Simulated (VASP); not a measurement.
Input of a VASP 6.6.1 run:

Contents of INCAR:

```
SYSTEM = CsAgAs
ALGO = Fast
EDIFF = 1E-6
ENCUT = 520
GGA = PE
ISIF = 2
ISMEAR = 0
LASPH = .True.
LCHARG = .False.
LREAL = .False.
LWAVE = .False.
NBANDS = 34
NELM = 100
PREC = Accurate
SIGMA = 0.1
```

KPOINTS

```
k-points
0
Gamma
  9 9 4
  0 0 0
```

Contents of POSCAR:

```
CsAgAs
1.0
    4.4565232375     -0.0000000028      0.0000000000
   -2.2282616164      3.8594623376      0.0000000000
    0.0000000000      0.0000000000     11.7295198212
Cs Ag As
2 2 2
Direct
    0.0000000000      0.0000000000      0.0000000000
    0.0000000000      0.0000000000      0.5000000000
    0.3333333333      0.6666666667      0.2500000000
    0.6666666667      0.3333333333      0.7500000000
    0.3333333333      0.6666666667      0.7500000000
    0.6666666667      0.3333333333      0.2500000000
```

Potentials or basis: VASP PAW PBE potentials, release 64 (Cs_sv, Ag, As).

Launch:

```bash
$ cat potpaw_PBE.64/Cs_sv/POTCAR potpaw_PBE.64/Ag/POTCAR potpaw_PBE.64/As/POTCAR > POTCAR
$ mpirun -np 1 vasp_std > vasp.out
```

Q: What does it give for the band gap on the k mesh?

A: None (metal or under the smearing width).

Q: Predict the pressure.

A: 0.1 GPa.

The run has no spin-orbit coupling, so splittings on Cs are missing.

Time and hardware: the PBE single point behind this (6 atoms in its input) took 4.8 min on one MPI rank of Intel Xeon Platinum 8488C (Sapphire Rapids). The host was shared with other jobs, which can slow a run.
